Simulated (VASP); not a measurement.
The input files of a VASP run:

**KPOINTS**
```
kpoints
0
G
6 6 6
```

File POSCAR:
```
BaSe
1
    0.0000000000     3.3000000000     3.3000000000
    3.3000000000     0.0000000000     3.3000000000
    3.3000000000     3.3000000000     0.0000000000
Ba Se
1 1
Direct
  0.0000000000   0.0000000000   0.0000000000
  0.5000000000   0.5000000000   0.5000000000
```

**INCAR**
```
SYSTEM=BaSe
PREC=Accurate; ENCUT=400; LREAL=.FALSE.
LASPH=.TRUE.; NBANDS=10
EDIFF=1E-6; NELM=100; ALGO=Normal
LMAXMIX=4
ISMEAR=0; SIGMA=0.05
GGA=PE
ISIF=2
LWAVE=.FALSE.; LCHARG=.FALSE.
```

POTCAR, in this order: Ba_sv Se (PBE.64 set). Program: vasp_std.

Question: Translate this PBE calculation to the unnamed code.

Answer: One equivalent input (not run):
Unnamed-code input:
```yaml
crystal:
  lattice:
    - [0.0000000, 3.3000000, 3.3000000]
    - [3.3000000, 0.0000000, 3.3000000]
    - [3.3000000, 3.3000000, 0.0000000]
  atoms:
    - { symbol: Ba, position: [0.0000000, 0.0000000, 0.0000000] }
    - { symbol: Se, position: [0.5000000, 0.5000000, 0.5000000] }
kpoints:
  mp_grid: { grid: [6, 6, 6] }
hamiltonian:
  xc: pbe
  pseudopotentials: { kind: paw }
scf:
  occupations: { method: gaussian, width: 0.05 }
  max_iter: 100
output: { forces: true, stress: true, eigenvalues: true }
```
What does not carry over: each code has its own PAW files, so the cut-off isn't converted (ENCUT is set for VASP's; basis.ecutwfc is left out, and the unnamed code then takes the one that its files recommend); the unnamed code stops its SCF on the density residual and VASP on the energy change (EDIFF); the number of bands isn't carried over, since the valence differs with the files.

The compound is BaSe in the rock salt structure. The cell was not relaxed at this level. The run is one of a series of settings (NBANDS = 10 against the base run), some of them coarse on purpose.
